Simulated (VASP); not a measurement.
A convergence study with VASP on MoP (space group P-6m2): one setting is varied, all else stays as given below, so the limit is that of these other settings.

```xyz
2
Lattice="3.2348 0.0000 0.0000 -1.6174 2.8014 0.0000 0.0000 0.0000 3.1823" Properties=species:S:1:pos:R:3 pbc="T T T"
Mo     0.0000     0.0000     0.0000
P      0.0000     1.8676     1.5911
```

Method: PBE GGA, VASP's PBE PAW potentials (set 64) (plane waves; VASP 6.6.1). The tightest run used: 550 eV cut-off, 19×19×16 Monkhorst-Pack mesh, first-order Methfessel-Paxton smearing of 0.10 eV, potentials Mo_sv P.

| setting | E (eV/atom) | pressure (GPa) | irreducible k-points |
|---|---|---|---|
| 1×1×1 mesh | -5.3005 | 33.67 | 1 |
| 2×2×2 mesh | -9.1605 | -4.96 | 2 |
| 3×3×3 mesh | -8.6100 | 6.93 | 6 |
| 4×4×3 mesh | -8.7961 | 3.08 | 12 |
| 5×5×4 mesh | -8.8283 | 2.15 | 10 |
| 6×6×5 mesh | -8.8410 | 1.83 | 36 |
| 7×7×6 mesh | -8.8282 | 1.90 | 24 |
| 8×8×7 mesh | -8.8363 | 1.80 | 80 |
| 9×9×8 mesh | -8.8298 | 2.05 | 48 |

### Question
These are the cheaper rows. Estimate the results at 19×19×16 mesh, and how far the last row shown lies from them.

### Answer

```
quantity        tightest run  last row shown is off by
--------------  ------------  ------------------------
E (eV/atom)          -8.8336                    0.0038
pressure (GPa)          1.91                      0.15
```

The structure comes from a computed database's MoP entry (P-6m2); how it stands against other phases isn't given here. The cell was not relaxed at this level. The electron count is odd and the run is not spin-polarised, which forces a metal.
